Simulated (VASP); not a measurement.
All values below come from PBEsol GGA, VASP's PBE PAW potentials (set 64) (plane waves; VASP).

VASP input:

INCAR:
```
SYSTEM = Zn
PREC = Accurate
ENCUT = 400
EDIFF = 1E-6
NELM = 100
ALGO = Normal
LREAL = .FALSE.
LASPH = .TRUE.
ISMEAR = 1
SIGMA = 0.1
GGA = PS
LMAXMIX = 4
LWAVE = .FALSE.
LCHARG = .FALSE.
IBRION = 2
ISIF = 3
NSW = 60
EDIFFG = -0.01
```

KPOINTS:
```
Automatic mesh
0
Gamma
14 14 7
0 0 0
```

**POSCAR**
```
Zn
1.0
  1.3300000000  -2.3036280000   0.0000000000
  1.3300000000   2.3036280000   0.0000000000
  0.0000000000   0.0000000000   4.9500000000
Zn
2
Direct
  0.3333330000   0.6666670000   0.2500000000
  0.6666670000   0.3333330000   0.7500000000
```

POTCAR, in this order: Zn (PBE.64 set). Program: vasp_std.

The run wrote:

OSZICAR:
```
...
   1 F= -.31298122E+01 E0= -.31296132E+01  d E =-.312981E+01
       N       E                     dE             d eps       ncg     rms          rms(c)
DAV:   1    -0.539581128684E+01   -0.22660E+01   -0.21996E+01  3072   0.898E+01    0.110E+01
DAV:   2    -0.344818583398E+01    0.19476E+01   -0.10057E+01  3088   0.768E+01    0.318E+00
DAV:   3    -0.324571475559E+01    0.20247E+00   -0.50690E-01  3456   0.142E+01    0.179E+00
DAV:   4    -0.317074069474E+01    0.74974E-01   -0.20424E-02  3816   0.220E+00    0.402E-01
DAV:   5    -0.316836920144E+01    0.23715E-02   -0.44702E-03  4392   0.146E+00    0.541E-02
DAV:   6    -0.316844267130E+01   -0.73470E-04   -0.44382E-04  3240   0.179E-01    0.164E-02
DAV:   7    -0.316844188780E+01    0.78350E-06   -0.29937E-05  3376   0.111E-01    0.106E-02
DAV:   8    -0.316844079929E+01    0.10885E-05   -0.96659E-07  2296   0.259E-02    0.785E-04
DAV:   9    -0.316844085519E+01   -0.55896E-07   -0.14557E-07  1680   0.639E-03
   2 F= -.31684409E+01 E0= -.31685864E+01  d E =-.386286E-01
       N       E                     dE             d eps       ncg     rms          rms(c)
DAV:   1    -0.317561657801E+01   -0.71758E-02   -0.75859E-02  3088   0.569E+00    0.592E-01
DAV:   2    -0.316943351034E+01    0.61831E-02   -0.23278E-02  3096   0.354E+00    0.191E-01
DAV:   3    -0.316886534974E+01    0.56816E-03   -0.32179E-04  3920   0.294E-01    0.105E-01
DAV:   4    -0.316862089080E+01    0.24446E-03   -0.45503E-05  4520   0.130E-01    0.467E-03
DAV:   5    -0.316862214849E+01   -0.12577E-05   -0.64485E-06  3288   0.243E-02    0.180E-03
DAV:   6    -0.316862260118E+01   -0.45269E-06   -0.62771E-08  1632   0.274E-03
   3 F= -.31686226E+01 E0= -.31687580E+01  d E =-.388104E-01
       N       E                     dE             d eps       ncg     rms          rms(c)
DAV:   1    -0.321582340503E+01   -0.47201E-01   -0.85027E-01  3640   0.996E+00    0.135E+00
DAV:   2    -0.318634935036E+01    0.29474E-01   -0.55798E-02  3880   0.504E+00    0.749E-01
DAV:   3    -0.317406463979E+01    0.12285E-01   -0.95117E-03  4400   0.174E+00    0.258E-01
DAV:   4    -0.317289583229E+01    0.11688E-02   -0.25317E-03  4424   0.780E-01    0.579E-02
DAV:   5    -0.317291053242E+01   -0.14700E-04   -0.34834E-04  3464   0.272E-01    0.199E-02
DAV:   6    -0.317290405079E+01    0.64816E-05   -0.45079E-05  3320   0.137E-01    0.273E-03
DAV:   7    -0.317290393782E+01    0.11297E-06   -0.10759E-06  1992   0.176E-02
   4 F= -.31729039E+01 E0= -.31729418E+01  d E =-.428134E-02
       N       E                     dE             d eps       ncg     rms          rms(c)
DAV:   1    -0.319222114290E+01   -0.19317E-01   -0.36214E-01  3600   0.658E+00    0.877E-01
DAV:   2    -0.317969500985E+01    0.12526E-01   -0.24202E-02  3880   0.335E+00    0.486E-01
DAV:   3    -0.317456135438E+01    0.51337E-02   -0.38978E-03  4432   0.112E+00    0.169E-01
DAV:   4    -0.317404590881E+01    0.51545E-03   -0.10750E-03  4416   0.515E-01    0.360E-02
DAV:   5    -0.317405331965E+01   -0.74108E-05   -0.15090E-04  3544   0.179E-01    0.128E-02
DAV:   6    -0.317405074582E+01    0.25738E-05   -0.18542E-05  3320   0.879E-02    0.181E-03
DAV:   7    -0.317405067204E+01    0.73772E-07   -0.46225E-07  1704   0.117E-02
   5 F= -.31740507E+01 E0= -.31739175E+01  d E =-.542807E-02
       N       E                     dE             d eps       ncg     rms          rms(c)
DAV:   1    -0.324949575335E+01   -0.75445E-01   -0.14618E+00  3600   0.132E+01    0.177E+00
DAV:   2    -0.319903557090E+01    0.50460E-01   -0.98124E-02  3848   0.669E+00    0.983E-01
DAV:   3    -0.317822191452E+01    0.20814E-01   -0.15427E-02  4464   0.227E+00    0.350E-01
DAV:   4    -0.317593503062E+01    0.22869E-02   -0.46218E-03  4480   0.108E+00    0.718E-02
DAV:   5    -0.317597305658E+01   -0.38026E-04   -0.65986E-04  3496   0.384E-01    0.282E-02
DAV:   6    -0.317595953116E+01    0.13525E-04   -0.88049E-05  3296   0.192E-01    0.330E-03
DAV:   7    -0.317595945347E+01    0.77690E-07   -0.21414E-06  2784   0.240E-02
   6 F= -.31759595E+01 E0= -.31759741E+01  d E =-.733685E-02
       N       E                     dE             d eps       ncg     rms          rms(c)
DAV:   1    -0.346342002694E+01   -0.28746E+00   -0.59756E+00  3624   0.267E+01    0.364E+00
DAV:   2    -0.325781268097E+01    0.20561E+00   -0.40318E-01  3752   0.134E+01    0.201E+00
DAV:   3    -0.317476444839E+01    0.83048E-01   -0.60971E-02  4360   0.467E+00    0.733E-01
DAV:   4    -0.316489587454E+01    0.98686E-02   -0.19093E-02  4408   0.228E+00    0.142E-01
DAV:   5    -0.316506871295E+01   -0.17284E-03   -0.29563E-03  3368   0.847E-01    0.607E-02
DAV:   6    -0.316501062404E+01    0.58089E-04   -0.44963E-04  3344   0.437E-01    0.887E-03
DAV:   7    -0.316500985493E+01    0.76911E-06   -0.11019E-05  3544   0.635E-02    0.300E-03
DAV:   8    -0.316500979201E+01    0.62927E-07   -0.27671E-07  1688   0.805E-03
   7 F= -.31650098E+01 E0= -.31648907E+01  d E =0.361281E-02
       N       E                     dE             d eps       ncg     rms          rms(c)
DAV:   1    -0.341257576567E+01   -0.24757E+00   -0.45770E+00  3672   0.250E+01    0.316E+00
DAV:   2    -0.324716146444E+01    0.16541E+00   -0.32864E-01  3872   0.121E+01    0.173E+00
DAV:   3    -0.318304297420E+01    0.64118E-01   -0.46144E-02  4304   0.371E+00    0.623E-01
DAV:   4    -0.317567573786E+01    0.73672E-02   -0.13456E-02  4536   0.191E+00    0.122E-01
DAV:   5    -0.317577894268E+01   -0.10320E-03   -0.17253E-03  3288   0.544E-01    0.334E-02
DAV:   6    -0.317576653358E+01    0.12409E-04   -0.10967E-04  3424   0.210E-01    0.660E-03
DAV:   7    -0.317576674706E+01   -0.21348E-06   -0.45431E-06  3352   0.392E-02
   8 F= -.31757667E+01 E0= -.31757426E+01  d E =-.714415E-02
       N       E                     dE             d eps       ncg     rms          rms(c)
DAV:   1    -0.317898926283E+01   -0.32227E-02   -0.59148E-02  3616   0.273E+00    0.360E-01
DAV:   2    -0.317692612143E+01    0.20631E-02   -0.40607E-03  3896   0.140E+00    0.198E-01
DAV:   3    -0.317608982415E+01    0.83630E-03   -0.59081E-04  4424   0.445E-01    0.711E-02
DAV:   4    -0.317599543159E+01    0.94393E-04   -0.17872E-04  4424   0.216E-01    0.142E-02
DAV:   5    -0.317599688569E+01   -0.14541E-05   -0.24584E-05  3424   0.709E-02    0.482E-03
DAV:   6    -0.317599645209E+01    0.43360E-06   -0.24630E-06  2000   0.325E-02
   9 F= -.31759965E+01 E0= -.31759952E+01  d E =-.737385E-02
       N       E                     dE             d eps       ncg     rms          rms(c)
DAV:   1    -0.320508488642E+01   -0.29088E-01   -0.31844E-01  3072   0.117E+01    0.121E+00
DAV:   2    -0.317941853566E+01    0.25666E-01   -0.95406E-02  3096   0.712E+00    0.396E-01
DAV:   3    -0.317702117902E+01    0.23974E-02   -0.12199E-03  3856   0.553E-01    0.217E-01
DAV:   4    -0.317598694545E+01    0.10342E-02   -0.20259E-04  4440   0.280E-01    0.925E-03
DAV:   5    -0.317599146844E+01   -0.45230E-05   -0.29540E-05  3288   0.548E-02    0.404E-03
DAV:   6    -0.317599263435E+01   -0.11659E-05   -0.17986E-07  1960   0.617E-03    0.682E-04
DAV:   7    -0.317599285908E+01   -0.22473E-06   -0.14423E-07  1560   0.519E-03
  10 F= -.31759929E+01 E0= -.31760018E+01  d E =0.359301E-05
       N       E                     dE             d eps       ncg     rms          rms(c)
DAV:   1    -0.318434839032E+01   -0.83558E-02   -0.88088E-02  3072   0.608E+00    0.643E-01
DAV:   2    -0.317714964417E+01    0.71987E-02   -0.28129E-02  3072   0.392E+00    0.206E-01
DAV:   3    -0.317647892987E+01    0.67071E-03   -0.46683E-04  3928   0.376E-01    0.114E-01
DAV:   4    -0.317617794548E+01    0.30098E-03   -0.57391E-05  4400   0.150E-01    0.585E-03
DAV:   5    -0.317617820469E+01   -0.25921E-06   -0.81867E-06  3296   0.293E-02
  11 F= -.31761782E+01 E0= -.31761819E+01  d E =-.181753E-03
```

File OUTCAR:
```
------------------------ aborting loop because EDIFF is reached ----------------------------------------
  FORCE on cell =-STRESS in cart. coord.  units (eV):
  Direction    XX          YY          ZZ          XY          YZ          ZX
  --------------------------------------------------------------------------------------
  Total        0.0055356      0.0055356     -0.0005691      0.0000000     -0.0000000      0.0000000
  in kB        0.3167168      0.3167169     -0.0325628      0.0000000     -0.0000000      0.0000000
  external PRESSURE =       0.2002903 kB  Pullay stress =       0.0000000 kB
  volume of cell :       28.00
      direct lattice vectors                 reciprocal lattice vectors
     1.319637356 -2.285679363  0.000000000     0.378891972 -0.218753342  0.000000000
     1.319637356  2.285679363  0.000000000     0.378891972  0.218753342  0.000000000
    -0.000000000 -0.000000000  4.641954465    -0.000000000 -0.000000000  0.215426499
 POSITION                                       TOTAL-FORCE (eV/Angst)
 -----------------------------------------------------------------------------------
      1.31964      0.76189      1.16049        -0.000000      0.000000      0.000000
      1.31964     -0.76189      3.48147         0.000000     -0.000000     -0.000000
 -----------------------------------------------------------------------------------
    total drift:                                0.000000      0.000067      0.000004
  FREE ENERGIE OF THE ION-ELECTRON SYSTEM (eV)
  ---------------------------------------------------
  free  energy   TOTEN  =        -3.1761782047 eV

  energy  without entropy=       -3.1761894032  energy(sigma->0) =       -3.17618194

 reached required accuracy - stopping structural energy minimisation
```
(Selected blocks of OUTCAR.)

CONTCAR:
```
Zn
   1.00000000000000
     1.3196373559277130   -2.2856793630585157    0.0000000000000000
     1.3196373559277130    2.2856793630585157    0.0000000000000000
    -0.0000000000000000   -0.0000000000000000    4.6419544653725522
  Zn
     2
Direct
     0.3333330000000032    0.6666669999999968    0.2500000000000000
     0.6666669999999968    0.3333330000000032    0.7500000000000000
```

**OUTCAR**
```
 val. band max:        3.5675232512   @ k =   0.3571   0.2857   0.4286

 cond. band min:       3.6437827651   @ k =   0.3571   0.2857   0.4286


 Fermi energy:         3.6283894650

 k-point     1 :       0.0000    0.0000    0.0000
  band No.  band energies     occupation
      1      -7.5373      2.00000
      2      -5.3209      2.00000
      3      -4.4832      2.00000
      4      -4.3003      2.00000
      5      -4.3003      2.00000
      6      -4.2240      2.00000
      7      -4.2240      2.00000
      8      -3.9376      2.00000
      9      -3.9376      2.00000
     10      -3.6245      2.00000
     11      -3.6245      2.00000
     12      -0.2417      2.00000
     13       1.2526      2.00000
     14      19.9193      0.00000
     15      20.8998      0.00000
     16      20.8999      0.00000

 k-point     2 :       0.0714   -0.0000    0.0000
  band No.  band energies     occupation
      1      -7.3839      2.00000
      2      -5.2560      2.00000
      3      -4.4763      2.00000
      4      -4.3075      2.00000
      5      -4.2620      2.00000
      6      -4.2399      2.00000
      7      -4.1886      2.00000
      8      -3.9717      2.00000
      9      -3.9548      2.00000
     10      -3.7241      2.00000
     11      -3.6203      2.00000
     12       0.0215      2.00000
     13       1.3314      2.00000
     14      18.3971      0.00000
     15      19.5874      0.00000
     16      20.0827      0.00000

 k-point     3 :       0.1429   -0.0000    0.0000
  band No.  band energies     occupation
      1      -6.9336      2.00000
      2      -5.0914      2.00000
      3      -4.4821      2.00000
      4      -4.3208      2.00000
      5      -4.2401      2.00000
      6      -4.1539      2.00000
      7      -4.1107      2.00000
      8      -4.0885      2.00000
      9      -4.0002      2.00000
     10      -3.9010      2.00000
     11      -3.6117      2.00000
     12       0.7283      2.00000
     13       1.5843      2.00000
...
```

Energy and stress use the plane-wave basis of the starting cell.

The crystal is elemental Zn in the hcp structure, a metal: the "val. band max" and "cond. band min" printed are levels of this k-mesh on either side of the Fermi energy, not the edges of a gap. This run relaxes the cell on a single k-mesh, and the c/a ratio of Zn is sensitive to the mesh. Symmetry was kept, so distortions that lower it aren't found.
